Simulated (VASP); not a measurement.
Level of theory: PBE GGA, VASP's PBE PAW potentials (set 64) (plane waves; VASP 6.6.1).

A VASP calculation is set up with these files.

### KPOINTS
```
Automatic mesh
0
Gamma
6 6 1
0 0 0
```

**POSCAR**
```
Cu16HO
1
    5.1357214723     0.0000000000     0.0000000000
    2.5678602332     4.4476652414     0.0000000000
    0.0000000000     0.0000000000    20.3733409520
Cu O H
16 1 1
Direct
  0.0000000000   1.0000000000   0.3474549564
  0.5002378452   0.9995243095   0.3472662072
  0.9995243095   0.5002378452   0.3472662072
  0.5002378452   0.5002378452   0.3472662072
  0.1664301454   0.1664301454   0.4494972133
  0.6671407091   0.1664301454   0.4494972133
  0.1664301454   0.6671407091   0.4494972133
  0.6666670000   0.6666670000   0.4501618987
  0.8349883644   0.3300222712   0.5522900523
  0.3333330000   0.3333330000   0.5509659167
  0.8349883644   0.8349883644   0.5522900523
  0.3300222712   0.8349883644   0.5522900523
  0.0000000000   1.0000000000   0.6577220051
  0.4997589756   0.0004820488   0.6519466443
  0.0004820488   0.4997589756   0.6519466443
  0.4997589756   0.4997589756   0.6519466443
  0.0000000000   1.0000000000   0.7479513046
  0.0000000000   1.0000000000   0.7953955675
```

**INCAR**
```
ISMEAR  =  1   # Methfessel-Paxton
LVHAR  =  .True.
IDIPOL  =  3
LWAVE  =  .False.
ENCUT  =  400   # plane-wave cut-off (eV)
ALGO  =  Normal   # blocked Davidson
LORBIT  =  11   # lm-projected
NELMIN  =  4
EDIFF  =  1E-6   # SCF stop (eV)
SYSTEM  =  Cu16HO
LMAXMIX  =  4   # l cut-off of mixed one-centre charges
DIPOL  =  0.5 0.5 0.5
PREC  =  Normal
NELM  =  100
LREAL  =  .False.
GGA  =  PE
SIGMA  =  0.1   # width (eV)
LASPH  =  .True.
LDIPOL  =  .True.
LCHARG  =  .False.
```

POTCAR, in this order: Cu O H (PBE.64 set). Program: vasp_std. Read from the step before: WAVECAR.

What VASP printed:

OSZICAR:
```
       N       E                     dE             d eps       ncg     rms          rms(c)
DAV:   1    -0.657744479220E+02   -0.65774E+02   -0.60932E-04  1795   0.577E-01    0.719E-02
DAV:   2    -0.657753446802E+02   -0.89676E-03   -0.97610E-03  1775   0.216E+00    0.195E-01
DAV:   3    -0.657743711201E+02    0.97356E-03   -0.81998E-03  1751   0.194E+00    0.406E-02
DAV:   4    -0.657743304176E+02    0.40703E-04   -0.41852E-04  1938   0.517E-01    0.870E-03
DAV:   5    -0.657743299259E+02    0.49172E-06   -0.42762E-05  2023   0.112E-01    0.318E-03
DAV:   6    -0.657743308098E+02   -0.88391E-06   -0.11602E-05  1612   0.335E-02    0.175E-03
DAV:   7    -0.657743308342E+02   -0.24389E-07   -0.22234E-06   958   0.213E-02
   1 F= -.65774331E+02 E0= -.65768468E+02  d E =-.175896E-01
```

**OUTCAR**
```
------------------------ aborting loop because EDIFF is reached ----------------------------------------
  FORCE on cell =-STRESS in cart. coord.  units (eV):
  Direction    XX          YY          ZZ          XY          YZ          ZX
  --------------------------------------------------------------------------------------
  Total       -4.3095233     -4.3095233     -2.0537790      0.0000005      0.0000000      0.0000000
  in kB      -14.8369287    -14.8369285     -7.0707988      0.0000017      0.0000000      0.0000000
  external PRESSURE =     -12.2482187 kB  Pullay stress =       0.0000000 kB
  volume of cell :      465.37
      direct lattice vectors                 reciprocal lattice vectors
     5.135721472  0.000000000  0.000000000     0.194714609 -0.112418511  0.000000000
     2.567860233  4.447665241  0.000000000     0.000000000  0.224837065  0.000000000
     0.000000000  0.000000000 20.373340952     0.000000000  0.000000000  0.049083751
 POSITION                                       TOTAL-FORCE (eV/Angst)
 -----------------------------------------------------------------------------------
      0.00000      0.00000      7.07882        -0.000000      0.000000      0.009611
      5.13572      4.44555      7.07497        -0.000000      0.002917      0.022472
      6.41782      2.22489      7.07497         0.002526     -0.001458      0.022472
      3.85362      2.22489      7.07497        -0.002526     -0.001458      0.022472
      1.28211      0.74023      9.15776         0.007168      0.004138      0.001177
      3.85362      0.74023      9.15776        -0.007168      0.004138      0.001177
      2.56786      2.96722      9.15776         0.000000     -0.008277      0.001177
      5.13572      2.96511      9.17130        -0.000000      0.000000     -0.011067
      5.13572      1.46783     11.25199         0.000000     -0.000664     -0.000589
      2.56786      1.48255     11.22502        -0.000000      0.000000      0.018363
      6.43240      3.71375     11.25199         0.000575      0.000332     -0.000589
      3.83904      3.71375     11.25199        -0.000575      0.000332     -0.000589
      0.00000      0.00000     13.39999        -0.000000      0.000000     -0.018758
      2.56786      0.00214     13.28233         0.000000     -0.009986     -0.005487
      1.28579      2.22276     13.28233        -0.008648      0.004993     -0.005487
      3.84993      2.22276     13.28233         0.008648      0.004993     -0.005487
      0.00000      0.00000     15.23827        -0.000000      0.000000     -0.061908
      0.00000      0.00000     16.20487        -0.000000      0.000000      0.011039
 -----------------------------------------------------------------------------------
    total drift:                               -0.000065     -0.000038     -0.030657
  FREE ENERGIE OF THE ION-ELECTRON SYSTEM (eV)
  ---------------------------------------------------
  free  energy   TOTEN  =       -65.7743308342 eV

  energy  without entropy=      -65.7567412760  energy(sigma->0) =      -65.76846765

 total charge

# of ion       s       p       d       tot
------------------------------------------
    1        0.449   0.287   9.185   9.921
    2        0.449   0.285   9.184   9.918
    3        0.449   0.285   9.184   9.918
    4        0.449   0.285   9.184   9.918
    5        0.442   0.372   9.176   9.991
    6        0.442   0.372   9.176   9.991
    7        0.442   0.372   9.176   9.991
    8        0.438   0.368   9.179   9.985
    9        0.436   0.379   9.176   9.991
   10        0.445   0.375   9.181  10.000
   11        0.436   0.379   9.176   9.991
   12        0.436   0.379   9.176   9.991
   13        0.417   0.397   9.163   9.977
   14        0.439   0.275   9.210   9.924
   15        0.439   0.275   9.210   9.924
   16        0.439   0.275   9.210   9.924
   17        1.570   3.524   0.000   5.094
   18        0.615   0.121   0.000   0.736
--------------------------------------------------
tot          9.234   9.005 146.947 165.186
```
(Selected blocks of OUTCAR.)

This is a single-point run at fixed geometry: the SCF converged, and the largest force left is 0.06 eV/Å, on the O atom.  At this cut-off the stress carries a Pulay error, which pulls relaxed volumes low.

The cell is a thin slab with vacuum, built from Cu (fcc): (111) face, OH adsorbed on top of a Cu atom. The OH stands upright, where symmetry allows no sideways force on it, so this run doesn't show whether a tilted OH or another site lies lower.
